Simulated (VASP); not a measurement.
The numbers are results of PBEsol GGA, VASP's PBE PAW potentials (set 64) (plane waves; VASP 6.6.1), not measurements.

VASP ran on this input.

**INCAR**
```
# general
SYSTEM  = Cs(CoAs)2
PREC    = Accurate
ENCUT   = 300
LREAL   = .False.   # projection in real space or not
LASPH   = .True.   # aspherical one-centre terms

# electronic loop
EDIFF   = 1E-6
NELM    = 100   # most electronic steps
ALGO    = Normal
LMAXMIX = 4   # l cut-off of mixed one-centre charges

# smearing
ISMEAR  = 0
SIGMA   = 0.136   # width (eV)

# functional
GGA     = PS   # PBEsol

# ions
ISIF    = 2   # forces and stress, cell fixed

# output
LWAVE   = .False.
LCHARG  = .False.
```

File POSCAR:
```
Cs(CoAs)2
1.0
 -1.8625360000   1.8625360000   7.3888110000
  1.8625360000  -1.8625360000   7.3888110000
  1.8625360000   1.8625360000  -7.3888110000
Cs Co As
1 2 2
Cart
  0.0000000000   0.0000000000   0.0000000000
  0.0000000000   1.8625360000   3.6944055000
  1.8625360000   0.0000000000   3.6944055000
 -0.0000000000   0.0000000000   4.9654287682
  0.0000000000  -0.0000000000   9.8121932318
```

### KPOINTS
```
Automatic
0
Gamma
6 6 6
```

POTCAR, in this order: Cs_sv Co As (PBE.64 set). Program: vasp_std.

The resulting files:

**OSZICAR**
```
       N       E                     dE             d eps       ncg     rms          rms(c)
DAV:   1     0.205385285697E+03    0.20539E+03   -0.11580E+04  1320   0.107E+03
DAV:   2    -0.831187803586E+01   -0.21370E+03   -0.20837E+03  1346   0.287E+02
DAV:   3    -0.311426354124E+02   -0.22831E+02   -0.22449E+02  1766   0.993E+01
DAV:   4    -0.319400838216E+02   -0.79745E+00   -0.79588E+00  1466   0.204E+01
DAV:   5    -0.319658378587E+02   -0.25754E-01   -0.25749E-01  1616   0.337E+00    0.177E+01
DAV:   6    -0.385056726988E+02   -0.65398E+01   -0.80961E+01  1758   0.119E+02    0.259E+01
DAV:   7    -0.285936490212E+02    0.99120E+01   -0.36546E+01  1564   0.938E+01    0.314E+00
DAV:   8    -0.288679686053E+02   -0.27432E+00   -0.41816E+00  1464   0.103E+01    0.280E+00
DAV:   9    -0.287604364628E+02    0.10753E+00   -0.43854E-01  1964   0.771E+00    0.549E-01
DAV:  10    -0.287599962633E+02    0.44020E-03   -0.45829E-02  1574   0.125E+00    0.240E-01
DAV:  11    -0.287599032185E+02    0.93045E-04   -0.30446E-03  1736   0.599E-01    0.158E-01
DAV:  12    -0.287596730191E+02    0.23020E-03   -0.81527E-04  1820   0.287E-01    0.180E-02
DAV:  13    -0.287596763346E+02   -0.33155E-05   -0.72720E-05  1468   0.493E-02    0.206E-02
DAV:  14    -0.287596751206E+02    0.12140E-05   -0.62560E-06  1186   0.146E-02    0.667E-03
DAV:  15    -0.287596753896E+02   -0.26903E-06   -0.79406E-07   792   0.105E-02
   1 F= -.28759675E+02 E0= -.28753392E+02  d E =-.125674E-01
```

OUTCAR:
```
------------------------ aborting loop because EDIFF is reached ----------------------------------------
  FORCE on cell =-STRESS in cart. coord.  units (eV):
  Direction    XX          YY          ZZ          XY          YZ          ZX
  --------------------------------------------------------------------------------------
  Total        1.7226022      1.7226022      1.5183765      0.0000000      0.0000000      0.0000000
  in kB       26.9185512     26.9185512     23.7271813      0.0000000      0.0000000      0.0000000
  external PRESSURE =      25.8547612 kB  Pullay stress =       0.0000000 kB
  volume of cell :      102.53
      direct lattice vectors                 reciprocal lattice vectors
    -1.862536000  1.862536000  7.388811000     0.000000000  0.268451187  0.067669886
     1.862536000 -1.862536000  7.388811000     0.268451187  0.000000000  0.067669886
     1.862536000  1.862536000 -7.388811000     0.268451187  0.268451187  0.000000000
 POSITION                                       TOTAL-FORCE (eV/Angst)
 -----------------------------------------------------------------------------------
      0.00000      0.00000      0.00000        -0.000000     -0.000000     -0.000000
      0.00000      1.86254      3.69441        -0.000000     -0.000000     -0.000000
      1.86254      0.00000      3.69441        -0.000000     -0.000000     -0.000000
      0.00000      0.00000      4.96543         0.000000      0.000000      0.690361
      0.00000      0.00000      9.81219        -0.000000     -0.000000     -0.690361
 -----------------------------------------------------------------------------------
    total drift:                                0.000000      0.000000      0.000000
  FREE ENERGIE OF THE ION-ELECTRON SYSTEM (eV)
  ---------------------------------------------------
  free  energy   TOTEN  =       -28.7596753896 eV

  energy  without entropy=      -28.7471080170  energy(sigma->0) =      -28.75339170
```
(Selected blocks of OUTCAR.)

### OUTCAR
```
 val. band max:        5.6823589488   @ k =  -0.3333   0.3333   0.0000

 cond. band min:       5.8201462899   @ k =   0.5000   0.5000   0.0000


 Fermi energy:         5.7487659862

 k-point     1 :       0.0000    0.0000    0.0000
  band No.  band energies     occupation
      1     -17.1149      2.00000
      2      -7.2659      2.00000
      3      -6.0656      2.00000
      4      -3.4854      2.00000
      5      -3.1346      2.00000
      6      -3.1346      2.00000
      7       0.5612      2.00000
      8       1.3621      2.00000
      9       1.8552      2.00000
     10       1.8552      2.00000
     11       2.3788      2.00000
     12       2.9596      2.00000
     13       2.9596      2.00000
     14       4.2793      2.00000
     15       4.4670      2.00000
     16       4.7742      2.00000
     17       5.2639      2.00000
     18       5.2639      2.00000
     19       5.4406      1.99865
     20       7.3416      0.00000
     21       7.5307      0.00000
     22       8.2902      0.00000

 k-point     2 :       0.1667    0.0000    0.0000
  band No.  band energies     occupation
      1     -17.0630      2.00000
      2      -7.0913      2.00000
      3      -5.9232      2.00000
      4      -3.6751      2.00000
      5      -3.5572      2.00000
      6      -3.0815      2.00000
      7       0.8825      2.00000
      8       1.4014      2.00000
      9       1.6410      2.00000
     10       1.8549      2.00000
     11       2.4939      2.00000
     12       2.5692      2.00000
     13       2.8312      2.00000
     14       4.2068      2.00000
     15       4.6069      2.00000
     16       4.6270      2.00000
     17       4.7483      2.00000
     18       4.7915      2.00000
     19       6.0214      0.00458
     20       6.8331      0.00000
     21       7.2305      0.00000
     22       8.5020      0.00000

 k-point     3 :       0.3333   -0.0000    0.0000
  band No.  band energies     occupation
      1     -16.9554      2.00000
...
```

At this cut-off the stress carries a Pulay error, which pulls relaxed volumes low. Unless said otherwise, spin-orbit coupling is left out, though it shifts the bands of the heavy elements here.

The structure comes from a computed database's Co2CsAs2 entry (I4/mmm); how it stands against other phases isn't given here. The cell was not relaxed at this level, and its volume differs by -5.9 % from the start's. The k-mesh is coarse (spacing up to 0.40 per Å, 2π included), so the numbers may not be converged in it. The run is not spin-polarised, so no magnetic state was tried. The electron count is odd and the run is not spin-polarised, which forces a metal. VASP warned that the highest band is occupied, so more bands are needed.
